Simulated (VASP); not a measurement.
# Cd4Te3Se (P-43m) in VASP: relaxation of cell and atoms with PBE

Aim: the relaxation of cell and atoms of Cd4Te3Se with PBE.

All numbers are computed with VASP 6.6.1; they aren't measurements. Logs are shortened: lines on timing, memory, paths and dates and some standing lists are left out, and cuts for length are marked.

## Step 1: The cell of the first run

It takes space group P-43m (No. 215, cubic). Conventional cell: a = 6.300 Å, b = 6.300 Å, c = 6.300 Å, α = 90.00°, β = 90.00°, γ = 90.00°. Se (site symmetry -43m) has 4 Cd at 2.73 Å within 3.6 Å. Within 3.6 Å of Cd (site symmetry 3m) lie 1 Se at 2.73 Å and 3 Te at 2.73 Å. Te (site symmetry -42m) has 4 Cd at 2.73 Å within 3.6 Å.

## Step 2: Relaxation of cell and atoms, PBE

Input file INCAR:

```
SYSTEM = Cd4Te3Se
ALGO     = Normal         ! electronic algorithm
EDIFF    = 1E-7           ! SCF threshold, eV
EDIFFG   = -0.005         ! ionic threshold
ENCUT    = 500            ! plane-wave cutoff, eV
GGA      = PE             ! functional
GGA_COMPAT= .FALSE.      
IBRION   = 2              ! ionic algorithm
ISIF     = 3              ! what is computed and relaxed
ISMEAR   = -1             ! smearing method
LASPH    = .TRUE.         ! aspherical terms in the spheres
LCHARG   = .FALSE.        ! write CHGCAR
LREAL    = .FALSE.        ! projectors in reciprocal space
LWAVE    = .FALSE.        ! write WAVECAR
NELM     = 120            ! most SCF steps
NELMIN   = 4            
NSW      = 80             ! ionic steps
PREC     = Accurate       ! precision mode
SIGMA    = 0.02           ! smearing width, eV
```

Input file KPOINTS:

```
k-points
0
G
  4 4 4
  0 0 0
```

Input file POSCAR:

```
Cd4Te3Se
1.0
    6.2999884024      0.0000000000      0.0000000000
    0.0000000000      6.2999884024      0.0000000000
    0.0000000000      0.0000000000      6.2999884024
Se Cd Te
1 4 3
Direct
    0.0000000000      0.0000000000      0.0000000000
    0.7500000000      0.7500000000      0.7500000000
    0.2500000000      0.2500000000      0.7500000000
    0.2500000000      0.7500000000      0.2500000000
    0.7500000000      0.2500000000      0.2500000000
    0.5000000000      0.5000000000      0.0000000000
    0.5000000000      0.0000000000      0.5000000000
    0.0000000000      0.5000000000      0.5000000000
```

Potentials or basis: VASP PAW PBE potentials, release 64 (Se, Cd, Te).

The run is started by

```console
$ cat potpaw_PBE.64/Se/POTCAR potpaw_PBE.64/Cd/POTCAR potpaw_PBE.64/Te/POTCAR > POTCAR
$ mpirun -np 1 vasp_std > vasp.out
```

OUTCAR:

```text
SYSTEM = Cd4Te3Se
   EDIFF = 1E-7
   EDIFFG = -0.005
   ENCUT = 500
   GGA = PE
   IBRION = 2
   ISIF = 3
   ISMEAR = -1
   LASPH = .TRUE.
   LREAL = .FALSE.
   NELM = 120
   NELMIN = 4
   NSW = 80
   PREC = Accurate

 ion  position               nearest neighbor table
   1  0.000  0.000  0.000-   2 2.73   3 2.73   4 2.73   5 2.73
   2  0.750  0.750  0.750-   1 2.73   6 2.73   7 2.73   8 2.73
   3  0.250  0.250  0.750-   1 2.73   6 2.73   7 2.73   8 2.73
   4  0.250  0.750  0.250-   1 2.73   6 2.73   7 2.73   8 2.73
   5  0.750  0.250  0.250-   1 2.73   6 2.73   7 2.73   8 2.73
   6  0.500  0.500  0.000-   2 2.73   3 2.73   4 2.73   5 2.73
   7  0.500  0.000  0.500-   2 2.73   3 2.73   4 2.73   5 2.73
   8  0.000  0.500  0.500-   2 2.73   3 2.73   4 2.73   5 2.73

  LATTYP: Found a simple cubic cell.
 ALAT       =     6.2999884024

  Lattice vectors:

 A1 = (   6.2999884024,   0.0000000000,   0.0000000000)
 A2 = (   0.0000000000,   6.2999884024,   0.0000000000)
 A3 = (   0.0000000000,   0.0000000000,   6.2999884024)

Analysis of symmetry for initial positions (statically):
=====================================================================
 Subroutine PRICEL returns:
 Original cell was already a primitive cell.

 Routine SETGRP: Setting up the symmetry group for a
 simple cubic supercell.

 Subroutine GETGRP returns: Found 24 space group operations
 (whereof 24 operations were pure point group operations)
 out of a pool of 48 trial point group operations.

The static configuration has the point symmetry T_d .

Analysis of symmetry for dynamics (positions and initial velocities):
=====================================================================
 Subroutine PRICEL returns:
 Original cell was already a primitive cell.

 Routine SETGRP: Setting up the symmetry group for a
 simple cubic supercell.

 Subroutine GETGRP returns: Found 24 space group operations
 (whereof 24 operations were pure point group operations)
 out of a pool of 48 trial point group operations.

The dynamic configuration has the point symmetry T_d .

 Subroutine INISYM returns: Found 24 space group operations
 (whereof 24 operations are pure point group operations),
 and found     1 'primitive' translations

----------------------------------------------------------------------------------------

                                     Primitive cell

  volume of cell :     250.0456

  direct lattice vectors                    reciprocal lattice vectors
     6.299988402  0.000000000  0.000000000     0.158730451  0.000000000  0.000000000
     0.000000000  6.299988402  0.000000000     0.000000000  0.158730451  0.000000000
     0.000000000  0.000000000  6.299988402     0.000000000  0.000000000  0.158730451

  length of vectors
     6.299988402  6.299988402  6.299988402     0.158730451  0.158730451  0.158730451

  position of ions in fractional coordinates (direct lattice)
     0.000000000  0.000000000  0.000000000
     0.750000000  0.750000000  0.750000000
     0.250000000  0.250000000  0.750000000
     0.250000000  0.750000000  0.250000000
     0.750000000  0.250000000  0.250000000
     0.500000000  0.500000000  0.000000000
     0.500000000  0.000000000  0.500000000
     0.000000000  0.500000000  0.500000000

  ion indices of the primitive-cell ions
   primitive index   ion index
                 1           1
                 2           2
                 3           3
                 4           4
                 5           5
                 6           6
                 7           7
                 8           8

----------------------------------------------------------------------------------------

 KPOINTS: k-points

Automatic generation of k-mesh.
 Grid dimensions read from file:
 generate k-points for:    4    4    4

 Generating k-lattice:

  Cartesian coordinates                     Fractional coordinates (reciprocal lattice)
     0.039682613  0.000000000  0.000000000     0.250000000  0.000000000  0.000000000
     0.000000000  0.039682613  0.000000000     0.000000000  0.250000000  0.000000000
     0.000000000  0.000000000  0.039682613     0.000000000  0.000000000  0.250000000

  Length of vectors
     0.039682613  0.039682613  0.039682613

  Shift w.r.t. Gamma in fractional coordinates (k-lattice)
     0.000000000  0.000000000  0.000000000

 Subroutine IBZKPT returns following result:
 ===========================================

 Found     10 irreducible k-points:

 Following reciprocal coordinates:
            Coordinates               Weight
  0.000000  0.000000  0.000000      1.000000
  0.250000  0.000000  0.000000      6.000000
  0.500000  0.000000  0.000000      3.000000
  0.250000  0.250000  0.000000     12.000000
  0.500000  0.250000  0.000000     12.000000
  0.500000  0.500000  0.000000      3.000000
  0.250000  0.250000  0.250000      8.000000
  0.500000  0.250000  0.250000     12.000000
  0.500000  0.500000  0.250000      6.000000
  0.500000  0.500000  0.500000      1.000000
   k-points           NKPTS =     10   k-points in BZ     NKDIM =     10   number of bands    NBANDS=     43
   number of dos      NEDOS =    301   number of ions     NIONS =      8
   total plane-waves  NPLWV = 110592
   dimension x,y,z NGX =    48 NGY =   48 NGZ =   48
   dimension x,y,z NGXF=    96 NGYF=   96 NGZF=   96
   ions per type =               1   4   3
   NGX,Y,Z   is equivalent  to a cutoff of  12.67, 12.67, 12.67 a.u.
   NGXF,Y,Z  is equivalent  to a cutoff of  25.33, 25.33, 25.33 a.u.
 SYSTEM =  Cd4Te3Se
   PREC   = accura    normal or accurate (medium, high low for compatibility)
   ISTART =      0    job   : 0-new  1-cont  2-samecut
   ICHARG =      2    charge: 1-file 2-atom 10-const
   ISPIN  =      1    spin polarized calculation?
   LNONCOLLINEAR =      F non collinear calculations
   LSORBIT =      F    spin-orbit coupling
   LASPH  =      T    aspherical Exc in radial PAW
   ENCUT  =  500.0 eV  36.75 Ry    6.06 a.u.  11.49 11.49 11.49*2*pi/ulx,y,z
   NELM   =    120;   NELMIN=  4; NELMDL= -5     # of ELM steps
   EDIFF  = 0.1E-06   stopping-criterion for ELM
   LREAL  =      F    real-space projection
   EDIFFG = -.5E-02   stopping-criterion for IOM
   NSW    =     80    number of steps for IOM
   IBRION =      2    ionic relax: 0-MD 1-quasi-New 2-CG
   NFREE  =      1    steps in history (QN), initial steepest desc. (CG)
   ISIF   =      3    stress and relaxation
   ISYM   =      2    0-nonsym 1-usesym 2-fastsym
   POTIM  = 0.5000    time-step for ionic-motion
   TEBEG  =    0.0;   TEEND  =   0.0 temperature during run
   PSTRESS=    0.0 pullay stress
   NELECT =      72.0000    total number of electrons
   NUPDOWN=      -1.0000    fix difference up-down
   EMIN   =  10.00;   EMAX   =-10.00  energy-range for DOS
   EFERMI =   0.00;   METHOD = LEGACY
   ISMEAR =    -1;   SIGMA  =   0.02  broadening in eV -4-tet -1-fermi 0-gaus
   EFERMI_NEDOS =   21; number of points for ismear=-14 and -15
   IALGO  =     38    algorithm
   IMIX   =      4    mixing-type and parameters
     AMIX     =   0.40;   BMIX     =  1.00
     AMIX_MAG =   1.60;   BMIX_MAG =  1.00
  volume/ion in A,a.u.               =      31.26       210.92
  Fermi-wavevector in a.u.,A,eV,Ry     =   1.081050  2.042889 15.900718  1.168670
  Thomas-Fermi vector in A             =   2.217057
   LORBIT       =      0    0 simple, 1 ext, 2 COOP (PROOUT), +10 PAW based schemes
   GGA     = PE    functional components
   LHFCALC =     F    Hartree Fock is set to
   AEXX    =    0.0000 exact exchange contribution
   IVDW    =     0    specifies the selected vdW correction
   LEPSILON=     F    determine dielectric tensor
   LRPA    =     F    only Hartree local field effects (RPA)
 conjugate gradient relaxation of ions
 non-spin polarized calculation
  energy-cutoff  :      500.00
  volume of cell :      250.05
 maximum number of plane-waves:      6382
 NGX is ok and might be reduce to    48
   NGX = 23   NGY = 23   NGZ = 23

--------------------------------------- Ionic step        1  -------------------------------------------

 number of electron      72.0000052 magnetization

 Free energy of the ion-electron system (eV)
  ---------------------------------------------------
  ext. energy  EPLUGINS =         0.00000000
  ---------------------------------------------------
  free energy    TOTEN  =       -19.33011200 eV

  energy without entropy =      -19.33011200  energy(sigma->0) =      -19.33011200

------------------------ aborting loop because EDIFF is reached ----------------------------------------

  FORCE on cell =-STRESS in cart. coord.  units (eV):
  Direction    XX          YY          ZZ          XY          YZ          ZX
  --------------------------------------------------------------------------------------
  -------------------------------------------------------------------------------------
  Total        8.0960546      8.0960546      8.0960546      0.0000000      0.0000000      0.0000000
  in kB       51.8757948     51.8757948     51.8757948      0.0000000      0.0000000      0.0000000
  external PRESSURE =      51.8757948 kB  Pullay stress =       0.0000000 kB
[... 107 lines left out ...]
  FREE ENERGIE OF THE ION-ELECTRON SYSTEM (eV)
  ---------------------------------------------------
  free  energy   TOTEN  =       -19.7962137104 eV

  energy  without entropy=      -19.7962136465  energy(sigma->0) =      -19.79621368

[... ionic steps 4 to 9 ...]

--------------------------------------- Ionic step       10  -------------------------------------------

 number of electron      71.9999983 magnetization

------------------------ aborting loop because EDIFF is reached ----------------------------------------

  FORCE on cell =-STRESS in cart. coord.  units (eV):
  Direction    XX          YY          ZZ          XY          YZ          ZX
  --------------------------------------------------------------------------------------
  -------------------------------------------------------------------------------------
  Total        0.0089495      0.0089495      0.0089495      0.0000000      0.0000000      0.0000000
  in kB        0.0517855      0.0517855      0.0517855      0.0000000      0.0000000      0.0000000
  external PRESSURE =       0.0517855 kB  Pullay stress =       0.0000000 kB
[... 69 lines left out ...]
  energy  without entropy=      -19.8519943934  energy(sigma->0) =      -19.85199450

--------------------------------------- Ionic step       12  -------------------------------------------

 number of electron      71.9999983 magnetization

 Free energy of the ion-electron system (eV)
  ---------------------------------------------------
  ext. energy  EPLUGINS =         0.00000000
  ---------------------------------------------------
  free energy    TOTEN  =       -19.85200219 eV

  energy without entropy =      -19.85200199  energy(sigma->0) =      -19.85200209

 E-fermi :   1.7867     XC(G=0):  -8.3821

 val. band max:        1.5394834011   @ k =   0.0000   0.0000   0.0000
 cond. band min:       2.0118410005   @ k =   0.0000   0.0000   0.0000
 fundamental gap:      0.4723575994
 Fermi energy:         1.7866630494

 k-point     1 :       0.0000    0.0000    0.0000
  band No.  band energies     occupation
      1     -10.6605      2.00000
      2      -9.1378      2.00000
      3      -8.7980      2.00000
      4      -8.7980      2.00000
      5      -6.5000      2.00000
      6      -6.5000      2.00000
[... 484 lines left out ...]
  FREE ENERGIE OF THE ION-ELECTRON SYSTEM (eV)
  ---------------------------------------------------
  free  energy   TOTEN  =       -19.8520021917 eV

  energy  without entropy=      -19.8520019852  energy(sigma->0) =      -19.85200209

 reached required accuracy - stopping structural energy minimisation
```

Run time: 14 min. Hardware: 1 thread of Oxide Virtual Turin-like, shared host; peak memory 0.35 GiB.

What came out:

```
Free energy                           : -19.8520 eV
Relaxed volume                        : 34.61 Å³/atom
Relaxed cell                          : a = 6.518 Å, b = 6.518 Å, c = 6.518 Å, α = 90.00°, β = 90.00°, γ = 90.00°
Space group after relaxing (to 0.1 Å) : P-43m (No. 215)
Energy gained by relaxing             : 65.2 meV/atom
Ionic steps                           : 12
Pressure after relaxing               : 0.0 GPa
Band gap on the k mesh                : 0.47 eV
```

Step by step:
```csv
step,energy change (eV),largest force (eV/Å),pressure (GPa),volume (Å³)
1,0.0000,0.7259,5.19,250.05
2,-0.4319,0.3104,-1.34,288.49
3,-0.4661,0.3892,-0.20,279.24
4,-0.4923,0.2900,-0.13,278.41
5,-0.5213,0.0273,0.12,276.03
6,-0.5217,0.0085,0.09,276.28
7,-0.5217,0.0002,0.10,276.22
8,-0.5218,0.0102,-0.06,277.39
9,-0.5219,0.0056,0.01,276.87
10,-0.5219,0.0057,0.01,276.89
11,-0.5219,0.0058,0.00,276.90
12,-0.5219,0.0034,0.00,276.92
```

Final structure:
```cif
data_structure
_symmetry_space_group_name_H-M 'P 1'
_symmetry_Int_Tables_number 1
_cell_length_a 6.5180
_cell_length_b 6.5180
_cell_length_c 6.5180
_cell_angle_alpha 90.000
_cell_angle_beta 90.000
_cell_angle_gamma 90.000
_cell_volume 276.92
loop_
_atom_site_label
_atom_site_type_symbol
_atom_site_fract_x
_atom_site_fract_y
_atom_site_fract_z
_atom_site_occupancy
Se1 Se 0.00000 0.00000 0.00000 1
Cd1 Cd 0.75853 0.75853 0.75853 1
Cd2 Cd 0.24147 0.24147 0.75853 1
Cd3 Cd 0.24147 0.75853 0.24147 1
Cd4 Cd 0.75853 0.24147 0.24147 1
Te1 Te 0.50000 0.50000 0.00000 1
Te2 Te 0.50000 0.00000 0.50000 1
Te3 Te 0.00000 0.50000 0.50000 1
```

Caveat: semilocal functionals underestimate gaps, and a narrow one can read as zero; spin-orbit coupling is left out, which moves the levels of the heavy elements.
